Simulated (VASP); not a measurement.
A VASP calculation is set up with these files.

**INCAR**
```
SYSTEM = TiSe2
PREC = Accurate
ENCUT = 400
EDIFF = 1E-6
NELM = 60
ALGO = Normal
LREAL = .FALSE.
LASPH = .TRUE.
ISMEAR = 1
SIGMA = 0.1
GGA = PE
LMAXMIX = 4
LWAVE = .FALSE.
LCHARG = .FALSE.
ISIF = 2
IMIX = 1
AMIX = 1.5
BMIX = 0.0001
```

POSCAR:
```
TiSe2
1
    1.7700000000    -3.0657300000     0.0000000000
    1.7700000000     3.0657300000     0.0000000000
    0.0000000000     0.0000000000     6.0100000000
Ti Se
1 2
Direct
  0.0000000000   0.0000000000   0.0000000000
  0.3333330000   0.6666670000   0.2550000000
  0.6666670000   0.3333330000   0.7450000000
```

File KPOINTS:
```
Automatic mesh
0
Gamma
8 8 4
0 0 0
```

POTCAR, in this order: Ti_sv Se (PBE.64 set). Program: vasp_std.

Output

**standard output**
```
...
DAV:  21    -0.202860043747E+05    0.15194E+04   -0.15616E+05  2104   0.221E+03    0.106E+03
DAV:  22    -0.217595898950E+05   -0.14736E+04   -0.18844E+05  2240   0.157E+03    0.105E+03
DAV:  23    -0.202455017943E+05    0.15141E+04   -0.15596E+05  2120   0.221E+03    0.104E+03
DAV:  24    -0.216865857993E+05   -0.14411E+04   -0.18756E+05  2240   0.157E+03    0.104E+03
DAV:  25    -0.202665686941E+05    0.14200E+04   -0.15676E+05  2144   0.222E+03    0.104E+03
DAV:  26    -0.218160374992E+05   -0.15495E+04   -0.18912E+05  2240   0.155E+03    0.104E+03
DAV:  27    -0.202739695677E+05    0.15421E+04   -0.15618E+05  2120   0.223E+03    0.104E+03
DAV:  28    -0.217493754148E+05   -0.14754E+04   -0.18836E+05  2240   0.158E+03    0.105E+03
DAV:  29    -0.203086217913E+05    0.14408E+04   -0.15669E+05  2120   0.221E+03    0.105E+03
DAV:  30    -0.218172578595E+05   -0.15086E+04   -0.18901E+05  2240   0.157E+03    0.105E+03
DAV:  31    -0.203021897697E+05    0.15151E+04   -0.15658E+05  2128   0.222E+03    0.105E+03
DAV:  32    -0.218089180657E+05   -0.15067E+04   -0.18890E+05  2240   0.156E+03    0.105E+03
DAV:  33    -0.203184400730E+05    0.14905E+04   -0.15697E+05  2152   0.222E+03    0.105E+03
DAV:  34    -0.218486401535E+05   -0.15302E+04   -0.18928E+05  2240   0.155E+03    0.106E+03
DAV:  35    -0.203203393248E+05    0.15283E+04   -0.15662E+05  2136   0.221E+03    0.107E+03
DAV:  36    -0.217998245064E+05   -0.14795E+04   -0.18865E+05  2240   0.157E+03    0.106E+03
DAV:  37    -0.203052398220E+05    0.14946E+04   -0.15651E+05  2112   0.221E+03    0.106E+03
DAV:  38    -0.217960415524E+05   -0.14908E+04   -0.18880E+05  2240   0.159E+03    0.106E+03
DAV:  39    -0.202964711487E+05    0.14996E+04   -0.15653E+05  2112   0.221E+03    0.106E+03
DAV:  40    -0.217778202880E+05   -0.14813E+04   -0.18848E+05  2240   0.157E+03    0.107E+03
DAV:  41    -0.202671303867E+05    0.15107E+04   -0.15623E+05  2104   0.221E+03    0.107E+03
DAV:  42    -0.217432553542E+05   -0.14761E+04   -0.18835E+05  2240   0.157E+03    0.105E+03
DAV:  43    -0.202257868819E+05    0.15175E+04   -0.15566E+05  2104   0.223E+03    0.103E+03
DAV:  44    -0.216964048343E+05   -0.14706E+04   -0.18783E+05  2240   0.159E+03    0.103E+03
DAV:  45    -0.202957741013E+05    0.14006E+04   -0.15707E+05  2136   0.220E+03    0.104E+03
DAV:  46    -0.218265261674E+05   -0.15308E+04   -0.18902E+05  2240   0.155E+03    0.104E+03
DAV:  47    -0.203374571971E+05    0.14891E+04   -0.15711E+05  2152   0.223E+03    0.103E+03
DAV:  48    -0.218833861046E+05   -0.15459E+04   -0.18979E+05  2240   0.155E+03    0.105E+03
DAV:  49    -0.203357374440E+05    0.15476E+04   -0.15658E+05  2152   0.221E+03    0.105E+03
DAV:  50    -0.218157005801E+05   -0.14800E+04   -0.18887E+05  2240   0.157E+03    0.106E+03
DAV:  51    -0.203314542534E+05    0.14842E+04   -0.15698E+05  2144   0.221E+03    0.106E+03
DAV:  52    -0.218342374282E+05   -0.15028E+04   -0.18910E+05  2240   0.156E+03    0.106E+03
DAV:  53    -0.203252221952E+05    0.15090E+04   -0.15696E+05  2128   0.221E+03    0.106E+03
DAV:  54    -0.218243387805E+05   -0.14991E+04   -0.18907E+05  2240   0.156E+03    0.107E+03
DAV:  55    -0.202977555920E+05    0.15266E+04   -0.15643E+05  2120   0.221E+03    0.107E+03
DAV:  56    -0.217858805374E+05   -0.14881E+04   -0.18864E+05  2240   0.157E+03    0.106E+03
DAV:  57    -0.203084130756E+05    0.14775E+04   -0.15657E+05  2128   0.219E+03    0.105E+03
DAV:  58    -0.218157748771E+05   -0.15074E+04   -0.18898E+05  2240   0.156E+03    0.105E+03
DAV:  59    -0.203196010482E+05    0.14962E+04   -0.15677E+05  2120   0.221E+03    0.105E+03
DAV:  60    -0.218339116896E+05   -0.15143E+04   -0.18913E+05  2240   0.156E+03

 -----------------------------------------------------------------------------
|                                                                             |
|           W    W    AA    RRRRR   N    N  II  N    N   GGGG   !!!           |
|           W    W   A  A   R    R  NN   N  II  NN   N  G    G  !!!           |
|           W    W  A    A  R    R  N N  N  II  N N  N  G       !!!           |
|           W WW W  AAAAAA  RRRRR   N  N N  II  N  N N  G  GGG   !            |
|           WW  WW  A    A  R   R   N   NN  II  N   NN  G    G                |
|           W    W  A    A  R    R  N    N  II  N    N   GGGG   !!!           |
|                                                                             |
|     The electronic self-consistency was not achieved in the given           |
|     number of steps (NELM). The forces and other quantities evaluated       |
|     might not be reliable so examine the results carefully. If you find     |
|     spurious results, we suggest increasing NELM, if you were close to      |
|     convergence or switching to a different ALGO or adjusting the           |
|     density mixing parameters otherwise.                                    |
|                                                                             |
 -----------------------------------------------------------------------------

   1 F= -.21833912E+05 E0= -.21833911E+05  d E =-.904812E-03
```

OUTCAR:
```
------------------------ aborting loop EDIFF was not reached (unconverged)  ----------------------------
  FORCE on cell =-STRESS in cart. coord.  units (eV):
  Direction    XX          YY          ZZ          XY          YZ          ZX
  --------------------------------------------------------------------------------------
  Total     2855.4809874   2855.4811189   2403.5528866      0.0000000      0.0000000      0.0000000
  in kB    70142.0117068  70142.0149375  59040.8535206      0.0000000      0.0000000      0.0000000
  external PRESSURE =   66441.6267216 kB  Pullay stress =       0.0000000 kB
  volume of cell :       65.22
      direct lattice vectors                 reciprocal lattice vectors
     1.770000000 -3.065730000  0.000000000     0.282485876 -0.163093293  0.000000000
     1.770000000  3.065730000  0.000000000     0.282485876  0.163093293  0.000000000
     0.000000000  0.000000000  6.010000000     0.000000000  0.000000000  0.166389351
  FREE ENERGIE OF THE ION-ELECTRON SYSTEM (eV)
  ---------------------------------------------------
  free  energy   TOTEN  =    -21833.9116895990 eV

  energy  without entropy=   -21833.9107847870  energy(sigma->0) =   -21833.91138800
```
(Selected blocks of OUTCAR.)

Read input and log: which fault does this run have?
A. IBRION is misspelt, so VASP ignores the line and takes its default
B. a line-mode KPOINTS file was used for a self-consistent run
C. POTIM is too large for the ionic optimiser
D. simple mixing (IMIX = 1) with AMIX above 1 overshoots

D, simple mixing (IMIX = 1) with AMIX above 1 overshoots. Convergence was not reached. Against the sound run, the energy per atom (σ→0) decreases by 7271.912 eV/atom; the pressure goes up by 6643.07 GPa.

To mend it, remove IMIX, remove AMIX, remove BMIX.

The mended run (PBE GGA, plane waves, VASP's PBE PAW potentials (set 64)) converges, and its OSZICAR ends with
```
   1 F= -.18174789E+02 E0= -.18174291E+02  d E =-.149579E-02
```

The compound is TiSe2 in the 1T layered structure. The cell was not relaxed at this level.
